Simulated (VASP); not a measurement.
# GaAs: convergence with the PAW data sets and smearing, part 2 of 3

A convergence test on GaAs: the PAW data sets and smearing. The series runs use PBE. The start is a cell from a database of measured crystal structures.

VASP 6.6.1, plane waves and PAW; the level of theory is named at each step.

Still holding for the runs below: Spin-orbit coupling is off here; it would split degenerate levels, and it lifts a valence top of As p states by about 0.1 eV.

So far. Step 6 (PAW data sets: GW 64: Ga d GW As GW): With 18 valence electrons the pressure is 3.04 GPa, -1.01 GPa from the first of the series, after 12 cycles in 4.8 s. Step 7 (PAW data sets: hard 64: Ga h As): With 18 valence electrons the pressure is 3.10 GPa, -0.95 GPa from the first of the series, after 12 cycles in 4.8 s.

**9. Smearing: ISMEAR = -1, SIGMA = 0.01**

This step: PBE; plane waves and PAW (Ga_d, As) (VASP 6.6.1).

With a gap, smearing should do nothing until its tail reaches across the gap.

The input, INCAR:

```
SYSTEM = GaAs
PREC = Accurate
ENCUT = 400
EDIFF = 1E-06
NELM = 100
ISMEAR = -1
SIGMA = 0.01
LREAL = .FALSE.
ALGO = Normal
GGA = PE
NBANDS = 15
LORBIT = 11
LWAVE = .FALSE.
LCHARG = .FALSE.
KPAR = 2
ISIF = 2
```

The input, POSCAR:

```
GaAs
1.0
    0.0000000000      2.8268500000      2.8268500000
    2.8268500000      0.0000000000      2.8268500000
    2.8268500000      2.8268500000      0.0000000000
Ga As
1 1
Direct
    0.0000000000      0.0000000000      0.0000000000
    0.2500000000      0.2500000000      0.2500000000
```

The input, KPOINTS:

```
Automatic mesh
0
Gamma
8 8 8
0 0 0
```

The projector-augmented-wave data sets are Ga_d and As (PBE family, release 64).

On the command line:

```console
> mpirun -np 2 vasp_std
```

What it wrote:

```text
[... set-up lines as in an earlier step ...]
 entering main loop
       N       E                     dE             d eps       ncg     rms          rms(c)
DAV:   1     0.735809887787E+02    0.73581E+02   -0.78847E+03   886   0.143E+03
DAV:   2    -0.279307930721E+01   -0.76374E+02   -0.73388E+02   961   0.276E+02
DAV:   3    -0.832316833415E+01   -0.55301E+01   -0.55131E+01  1024   0.638E+01
DAV:   4    -0.840515525076E+01   -0.81987E-01   -0.81975E-01  1114   0.882E+00
DAV:   5    -0.840610043141E+01   -0.94518E-03   -0.94514E-03  1052   0.808E-01    0.291E+00
DAV:   6    -0.826097430469E+01    0.14513E+00   -0.22354E-01  1340   0.833E+00    0.175E+00
DAV:   7    -0.824148749009E+01    0.19487E-01   -0.65249E-02  1127   0.191E+00    0.566E-01
DAV:   8    -0.824230111225E+01   -0.81362E-03   -0.10404E-02  1045   0.123E+00    0.104E-01
DAV:   9    -0.824268433417E+01   -0.38322E-03   -0.96737E-04  1052   0.388E-01    0.513E-02
DAV:  10    -0.824274997847E+01   -0.65644E-04   -0.71278E-05  1120   0.900E-02    0.279E-02
DAV:  11    -0.824280078286E+01   -0.50804E-04   -0.72808E-05   975   0.669E-02    0.303E-03
DAV:  12    -0.824280108752E+01   -0.30466E-06   -0.11575E-06   888   0.161E-02
   1 F= -.82428011E+01 E0= -.82428011E+01  d E =-.252041E-13
```

Elapsed: 3.8 s, on 2 MPI ranks of Intel Xeon 6975P-C (Granite Rapids), shared host; peak memory 0.29 GiB.

Parts of OUTCAR (step 9):

```text
   NELECT =      18.0000    total number of electrons

 E-fermi :   4.1922

 k-point     1 :       0.0000    0.0000    0.0000
  band No.  band energies     occupation
    ...
      5     -10.7978      2.00000
      6      -8.7943      2.00000
      7       3.9338      2.00000
      8       3.9338      2.00000
      9       3.9338      2.00000
     10       4.4504      0.00000
     11       7.6573      0.00000
     12       7.6573      0.00000
     13       7.6573      0.00000
     14      11.5179      0.00000
    ...

  Total        0.9214729      0.9214729      0.9214729     -0.0000000      0.0000000      0.0000000
  in kB       32.6779546     32.6779546     32.6779546     -0.0000000      0.0000000      0.0000000
  external PRESSURE =      32.6779546 kB  Pullay stress =       0.0000000 kB

 POSITION                                       TOTAL-FORCE (eV/Angst)
 -----------------------------------------------------------------------------------
      0.00000      0.00000      0.00000         0.000000     -0.000000      0.000000
      1.41342      1.41342      1.41342        -0.000000      0.000000     -0.000000
 -----------------------------------------------------------------------------------
    total drift:                                0.000003      0.000003      0.000003

  FREE ENERGIE OF THE ION-ELECTRON SYSTEM (eV)
  ---------------------------------------------------
  free  energy   TOTEN  =        -8.2428010875 eV

  energy  without entropy=       -8.2428010875  energy(sigma->0) =       -8.24280109

[... 8 parts as in an earlier step ...]

[... 9 further parts left out ...]
```

Numbers from this step:

```
Fermi energy                   : 4.192 eV
pressure                       : 3.268 GPa
gap on the k-mesh              : 0.5166 eV
least direct gap on the k-mesh : 0.5166 eV
```

The series starts at -4.1214 eV an atom and 3.27 GPa, after 12 cycles in 3.8 s. The entropy term T·S comes to 0.00 meV an atom in size.

**10. Smearing: ISMEAR = -1, SIGMA = 0.05**

INCAR: that of step 9 with these lines changed.

```diff
@@ -6,3 +6,3 @@
 ISMEAR = -1
-SIGMA = 0.01
+SIGMA = 0.05
 LREAL = .FALSE.
```

POSCAR is that of step 9.

KPOINTS is that of step 9.

On the command line:

```console
> mpirun -np 2 vasp_std
```

What it wrote:

```text
[... set-up lines as in an earlier step ...]
 entering main loop
       N       E                     dE             d eps       ncg     rms          rms(c)
[... 12 cycles as in an earlier step ...]
   1 F= -.82428050E+01 E0= -.82427926E+01  d E =-.249561E-04
```

Elapsed: 3.8 s, on 2 MPI ranks; peak memory 0.29 GiB; 6.6 s of CPU time.

OUTCAR, selected parts (step 10):

```text
[... 6 parts as in an earlier step ...]

[... 1 further part left out ...]
[key lines of the parts left out:]
E-fermi :   4.2212
```

Against the run before the energy at zero width stays within 0.01 meV an atom and the pressure within 0.01 GPa, after 12 cycles in 3.8 s. The entropy term T·S comes to 0.01 meV an atom in size.

**11. Smearing: ISMEAR = -1, SIGMA = 0.1**

INCAR: that of step 10 with these lines changed.

```diff
@@ -6,3 +6,3 @@
 ISMEAR = -1
-SIGMA = 0.05
+SIGMA = 0.1
 LREAL = .FALSE.
```

POSCAR is that of step 10.

KPOINTS is that of step 10.

On the command line:

```console
> mpirun -np 2 vasp_std
```

What it wrote:

```text
[... set-up lines as in an earlier step ...]
 entering main loop
       N       E                     dE             d eps       ncg     rms          rms(c)
DAV:   1     0.735782502933E+02    0.73578E+02   -0.78847E+03   886   0.143E+03
DAV:   2    -0.279320403070E+01   -0.76371E+02   -0.73381E+02   961   0.276E+02
DAV:   3    -0.832322228918E+01   -0.55300E+01   -0.55127E+01  1024   0.638E+01
DAV:   4    -0.840520741222E+01   -0.81985E-01   -0.81972E-01  1114   0.882E+00
[...]
DAV:  10    -0.824288322770E+01   -0.65497E-04   -0.71195E-05  1120   0.898E-02    0.279E-02
DAV:  11    -0.824293401329E+01   -0.50786E-04   -0.72778E-05   975   0.668E-02    0.302E-03
DAV:  12    -0.824293431680E+01   -0.30351E-06   -0.11560E-06   888   0.160E-02
   1 F= -.82429343E+01 E0= -.82426558E+01  d E =-.556984E-03
```

Wall time 3.8 s (2 MPI ranks); peak memory 0.29 GiB.

Parts of OUTCAR (step 11):

```text
  Total        0.9261678      0.9261678      0.9261678      0.0000000      0.0000000      0.0000000
  in kB       32.8444493     32.8444493     32.8444493      0.0000000      0.0000000      0.0000000
  external PRESSURE =      32.8444493 kB  Pullay stress =       0.0000000 kB

  FREE ENERGIE OF THE ION-ELECTRON SYSTEM (eV)
  ---------------------------------------------------
  free  energy   TOTEN  =        -8.2429343168 eV

  energy  without entropy=       -8.2423773329  energy(sigma->0) =       -8.24265582

[... 3 parts as in an earlier step ...]

[... 1 further part left out ...]
[key lines of the parts left out:]
E-fermi :   4.2796
```

Against the run before the energy at zero width moves by +0.07 meV an atom and the pressure by +0.02 GPa, after 12 cycles in 3.8 s. The entropy term T·S comes to 0.28 meV an atom in size.

**12. Smearing: ISMEAR = -1, SIGMA = 0.2**

INCAR: that of step 11 with these lines changed.

```diff
@@ -6,3 +6,3 @@
 ISMEAR = -1
-SIGMA = 0.1
+SIGMA = 0.2
 LREAL = .FALSE.
```

POSCAR is that of step 11.

KPOINTS is that of step 11.

On the command line:

```console
> mpirun -np 2 vasp_std
```

What it wrote:

```text
[... set-up lines as in an earlier step ...]
 entering main loop
       N       E                     dE             d eps       ncg     rms          rms(c)
DAV:   1     0.735666854074E+02    0.73567E+02   -0.78847E+03   886   0.143E+03
DAV:   2    -0.279479305739E+01   -0.76361E+02   -0.73386E+02   961   0.276E+02
DAV:   3    -0.832439158900E+01   -0.55296E+01   -0.55115E+01  1024   0.638E+01
DAV:   4    -0.840637465103E+01   -0.81983E-01   -0.81969E-01  1114   0.882E+00
[...]
DAV:  10    -0.824481326789E+01   -0.64540E-04   -0.70424E-05  1120   0.893E-02    0.279E-02
DAV:  11    -0.824486371706E+01   -0.50449E-04   -0.72406E-05   975   0.665E-02    0.303E-03
DAV:  12    -0.824486401644E+01   -0.29938E-06   -0.11355E-06   872   0.159E-02
   1 F= -.82448640E+01 E0= -.82407439E+01  d E =-.824030E-02
```

It took 3.8 s on 2 MPI ranks; peak memory 0.29 GiB; 6.7 s of CPU time.

OUTCAR, selected parts (step 12):

```text
  Total        0.9431369      0.9431369      0.9431369      0.0000000      0.0000000      0.0000000
  in kB       33.4462193     33.4462193     33.4462193      0.0000000      0.0000000      0.0000000
  external PRESSURE =      33.4462193 kB  Pullay stress =       0.0000000 kB

 POSITION                                       TOTAL-FORCE (eV/Angst)
 -----------------------------------------------------------------------------------
      0.00000      0.00000      0.00000         0.000000      0.000000      0.000000
      1.41342      1.41342      1.41342        -0.000000     -0.000000     -0.000000
 -----------------------------------------------------------------------------------
    total drift:                                0.000003      0.000003      0.000003

  FREE ENERGIE OF THE ION-ELECTRON SYSTEM (eV)
  ---------------------------------------------------
  free  energy   TOTEN  =        -8.2448640164 eV

  energy  without entropy=       -8.2366237165  energy(sigma->0) =       -8.24074387

[... 2 parts as in an earlier step ...]

[... 1 further part left out ...]
[key lines of the parts left out:]
E-fermi :   4.3952
```

Against the run before the energy at zero width moves by +0.96 meV an atom and the pressure by +0.06 GPa, after 12 cycles in 3.8 s. The entropy term T·S comes to 4.12 meV an atom in size.

**13. Smearing: ISMEAR = -1, SIGMA = 0.5**

INCAR: that of step 12 with these lines changed.

```diff
@@ -6,3 +6,3 @@
 ISMEAR = -1
-SIGMA = 0.2
+SIGMA = 0.5
 LREAL = .FALSE.
```

POSCAR is that of step 12.

KPOINTS is that of step 12.

On the command line:

```console
> mpirun -np 2 vasp_std
```

What it wrote:

```text
[... set-up lines as in an earlier step ...]
 entering main loop
       N       E                     dE             d eps       ncg     rms          rms(c)
DAV:   1     0.734301204217E+02    0.73430E+02   -0.78847E+03   886   0.143E+03
DAV:   2    -0.286478034039E+01   -0.76295E+02   -0.73410E+02   961   0.276E+02
DAV:   3    -0.838670410556E+01   -0.55219E+01   -0.55000E+01  1024   0.637E+01
DAV:   4    -0.846861363157E+01   -0.81910E-01   -0.81894E-01  1114   0.881E+00
[...]
DAV:  10    -0.831982137996E+01   -0.51129E-04   -0.60543E-05  1136   0.826E-02    0.275E-02
DAV:  11    -0.831986378665E+01   -0.42407E-04   -0.62722E-05   989   0.617E-02    0.313E-03
DAV:  12    -0.831986406009E+01   -0.27343E-06   -0.96575E-07   835   0.149E-02
   1 F= -.83198641E+01 E0= -.81779711E+01  d E =-.283786E+00
```

Run time: 3.8 s. Hardware: 2 MPI ranks; peak memory 0.29 GiB; 6.7 s of CPU time.

OUTCAR, selected parts (step 13):

```text
  Total        1.1322044      1.1322044      1.1322044      0.0000000      0.0000000     -0.0000000
  in kB       40.1510715     40.1510715     40.1510715      0.0000000      0.0000000     -0.0000000
  external PRESSURE =      40.1510715 kB  Pullay stress =       0.0000000 kB

  FREE ENERGIE OF THE ION-ELECTRON SYSTEM (eV)
  ---------------------------------------------------
  free  energy   TOTEN  =        -8.3198640601 eV

  energy  without entropy=       -8.0360781891  energy(sigma->0) =       -8.17797112

[... 3 parts as in an earlier step ...]

[... 1 further part left out ...]
[key lines of the parts left out:]
E-fermi :   4.4136
```

Against the run before the energy at zero width moves by +31.39 meV an atom and the pressure by +0.67 GPa, after 12 cycles in 3.8 s. The entropy term T·S comes to 141.89 meV an atom in size.

**14. Smearing: ISMEAR = 2, SIGMA = 0.01**

INCAR: that of step 13 with these lines changed.

```diff
@@ -5,4 +5,4 @@
 NELM = 100
-ISMEAR = -1
-SIGMA = 0.5
+ISMEAR = 2
+SIGMA = 0.01
 LREAL = .FALSE.
```

POSCAR is that of step 13.

KPOINTS is that of step 13.

On the command line:

```console
> mpirun -np 2 vasp_std
```

What it wrote:

```text
[... set-up lines as in an earlier step ...]
 entering main loop
       N       E                     dE             d eps       ncg     rms          rms(c)
DAV:   1     0.735811760970E+02    0.73581E+02   -0.78847E+03   886   0.143E+03
DAV:   2    -0.279307930720E+01   -0.76374E+02   -0.73388E+02   961   0.276E+02
[... 1 cycle as in an earlier step ...]
DAV:   4    -0.840515525064E+01   -0.81987E-01   -0.81975E-01  1114   0.882E+00
DAV:   5    -0.840610043129E+01   -0.94518E-03   -0.94514E-03  1052   0.808E-01    0.291E+00
DAV:   6    -0.826097430470E+01    0.14513E+00   -0.22354E-01  1340   0.833E+00    0.175E+00
DAV:   7    -0.824148749007E+01    0.19487E-01   -0.65249E-02  1127   0.191E+00    0.566E-01
DAV:   8    -0.824230111226E+01   -0.81362E-03   -0.10404E-02  1045   0.123E+00    0.104E-01
DAV:   9    -0.824268433419E+01   -0.38322E-03   -0.96737E-04  1052   0.388E-01    0.513E-02
DAV:  10    -0.824274997844E+01   -0.65644E-04   -0.71278E-05  1120   0.900E-02    0.279E-02
DAV:  11    -0.824280078290E+01   -0.50804E-04   -0.72808E-05   975   0.669E-02    0.303E-03
DAV:  12    -0.824280108756E+01   -0.30467E-06   -0.11575E-06   888   0.161E-02
   1 F= -.82428011E+01 E0= -.82428011E+01  d E =-.969586E-23
```

Run time: 3.8 s. Hardware: 2 MPI ranks; peak memory 0.29 GiB; 6.6 s of CPU time.

Parts of OUTCAR (step 14):

```text
  Total        0.9214729      0.9214729      0.9214729      0.0000000      0.0000000      0.0000000
  in kB       32.6779549     32.6779549     32.6779549      0.0000000      0.0000000      0.0000000
  external PRESSURE =      32.6779549 kB  Pullay stress =       0.0000000 kB

 POSITION                                       TOTAL-FORCE (eV/Angst)
 -----------------------------------------------------------------------------------
      0.00000      0.00000      0.00000        -0.000000      0.000000      0.000000
      1.41342      1.41342      1.41342         0.000000     -0.000000     -0.000000
 -----------------------------------------------------------------------------------
    total drift:                                0.000003      0.000003      0.000003

  FREE ENERGIE OF THE ION-ELECTRON SYSTEM (eV)
  ---------------------------------------------------
  free  energy   TOTEN  =        -8.2428010876 eV

  energy  without entropy=       -8.2428010876  energy(sigma->0) =       -8.24280109

[... 2 parts as in an earlier step ...]

[... 1 further part left out ...]
[key lines of the parts left out:]
E-fermi :   4.0043
```

Methfessel-Paxton smearing is not meant for a cell with a gap.

Against the first of the series the energy at zero width stays within 0.01 meV an atom and the pressure within 0.01 GPa, after 12 cycles in 3.8 s. The entropy term T·S comes to 0.00 meV an atom in size.

**15. Smearing: ISMEAR = 2, SIGMA = 0.05**

INCAR: that of step 14 with these lines changed.

```diff
@@ -6,3 +6,3 @@
 ISMEAR = 2
-SIGMA = 0.01
+SIGMA = 0.05
 LREAL = .FALSE.
```

POSCAR is that of step 14.

KPOINTS is that of step 14.

On the command line:

```console
> mpirun -np 2 vasp_std
```

What it wrote:

```text
[... set-up lines as in an earlier step ...]
 entering main loop
       N       E                     dE             d eps       ncg     rms          rms(c)
DAV:   1     0.735810805704E+02    0.73581E+02   -0.78847E+03   886   0.143E+03
DAV:   2    -0.279307930706E+01   -0.76374E+02   -0.73388E+02   961   0.276E+02
DAV:   3    -0.832316425977E+01   -0.55301E+01   -0.55131E+01  1024   0.638E+01
DAV:   4    -0.840515525064E+01   -0.81991E-01   -0.81975E-01  1114   0.882E+00
[... 1 cycle as in an earlier step ...]
DAV:   6    -0.826095817389E+01    0.14514E+00   -0.22354E-01  1340   0.833E+00    0.175E+00
DAV:   7    -0.824148748995E+01    0.19471E-01   -0.65249E-02  1127   0.191E+00    0.566E-01
DAV:   8    -0.824228498077E+01   -0.79749E-03   -0.10404E-02  1045   0.123E+00    0.104E-01
DAV:   9    -0.824266820306E+01   -0.38322E-03   -0.96737E-04  1052   0.388E-01    0.513E-02
DAV:  10    -0.824273384748E+01   -0.65644E-04   -0.71278E-05  1120   0.900E-02    0.279E-02
DAV:  11    -0.824278465195E+01   -0.50804E-04   -0.72808E-05   975   0.669E-02    0.303E-03
DAV:  12    -0.824278495650E+01   -0.30455E-06   -0.11575E-06   888   0.161E-02
   1 F= -.82427850E+01 E0= -.82427890E+01  d E =0.161312E-04
```

Wall time 3.6 s (2 MPI ranks); peak memory 0.29 GiB; 6.5 s of CPU time.

From OUTCAR (step 15):

```text
  Total        0.9214729      0.9214729      0.9214729      0.0000000     -0.0000000      0.0000000
  in kB       32.6779540     32.6779540     32.6779540      0.0000000     -0.0000000      0.0000000
  external PRESSURE =      32.6779540 kB  Pullay stress =       0.0000000 kB

  FREE ENERGIE OF THE ION-ELECTRON SYSTEM (eV)
  ---------------------------------------------------
  free  energy   TOTEN  =        -8.2427849565 eV

  energy  without entropy=       -8.2428010877  energy(sigma->0) =       -8.24278899

[... 3 parts as in an earlier step ...]

[... 1 further part left out ...]
[key lines of the parts left out:]
E-fermi :   3.9654
```

Against the run before the energy at zero width moves by +0.01 meV an atom while the pressure stays within 0.01 GPa, after 12 cycles in 3.6 s. The entropy term T·S comes to 0.01 meV an atom in size.

**16. Smearing: ISMEAR = 2, SIGMA = 0.1**

INCAR: that of step 15 with these lines changed.

```diff
@@ -6,3 +6,3 @@
 ISMEAR = 2
-SIGMA = 0.05
+SIGMA = 0.1
 LREAL = .FALSE.
```

POSCAR is that of step 15.

KPOINTS is that of step 15.

On the command line:

```console
> mpirun -np 2 vasp_std
```

What it wrote:

```text
[... set-up lines as in an earlier step ...]
 entering main loop
       N       E                     dE             d eps       ncg     rms          rms(c)
DAV:   1     0.735809606430E+02    0.73581E+02   -0.78847E+03   886   0.143E+03
DAV:   2    -0.279306855282E+01   -0.76374E+02   -0.73388E+02   961   0.276E+02
DAV:   3    -0.832314933669E+01   -0.55301E+01   -0.55131E+01  1024   0.638E+01
DAV:   4    -0.840512415849E+01   -0.81975E-01   -0.81954E-01  1114   0.882E+00
[...]
DAV:  10    -0.824271810452E+01   -0.65645E-04   -0.71279E-05  1120   0.900E-02    0.279E-02
DAV:  11    -0.824276890877E+01   -0.50804E-04   -0.72809E-05   975   0.669E-02    0.303E-03
DAV:  12    -0.824276921385E+01   -0.30508E-06   -0.11575E-06   888   0.161E-02
   1 F= -.82427692E+01 E0= -.82427760E+01  d E =0.271019E-04
```

The job ended after 3.6 s (2 MPI ranks; peak memory 0.3 GiB).

OUTCAR, selected parts (step 16):

```text
  Total        0.9214804      0.9214804      0.9214804      0.0000000      0.0000000      0.0000000
  in kB       32.6782204     32.6782204     32.6782204      0.0000000      0.0000000      0.0000000
  external PRESSURE =      32.6782204 kB  Pullay stress =       0.0000000 kB

 POSITION                                       TOTAL-FORCE (eV/Angst)
 -----------------------------------------------------------------------------------
      0.00000      0.00000      0.00000        -0.000000     -0.000000      0.000000
      1.41342      1.41342      1.41342         0.000000      0.000000     -0.000000
 -----------------------------------------------------------------------------------
    total drift:                                0.000003      0.000003      0.000003

  FREE ENERGIE OF THE ION-ELECTRON SYSTEM (eV)
  ---------------------------------------------------
  free  energy   TOTEN  =        -8.2427692138 eV

  energy  without entropy=       -8.2427963158  energy(sigma->0) =       -8.24277599

[... 2 parts as in an earlier step ...]

[... 1 further part left out ...]
[key lines of the parts left out:]
E-fermi :   3.9975
```

Against the run before the energy at zero width moves by +0.01 meV an atom while the pressure stays within 0.01 GPa, after 12 cycles in 3.6 s. The entropy term T·S comes to 0.01 meV an atom in size.

(Part 2 of 3 ends here.)

[Lines on the potential files, build, host, timing and source positions are cut from VASP's logs without a mark.]

[Logs are printed without paths, hosts, clocks, repeated set-up lines and the standing remarks that a program may print on its own settings, such as how far it seeks lower states.]

[Hosts, paths, dates, database ids (printed as entryN), source tags and the programs' standing remarks are cut or masked in the printed files.]

[A measured line is paired with the nearest computed mode of its activity, which favours agreement.]

[In band tables of VASP the shares of atoms and orbitals are scaled to a sum of 1 inside the atoms' spheres.]
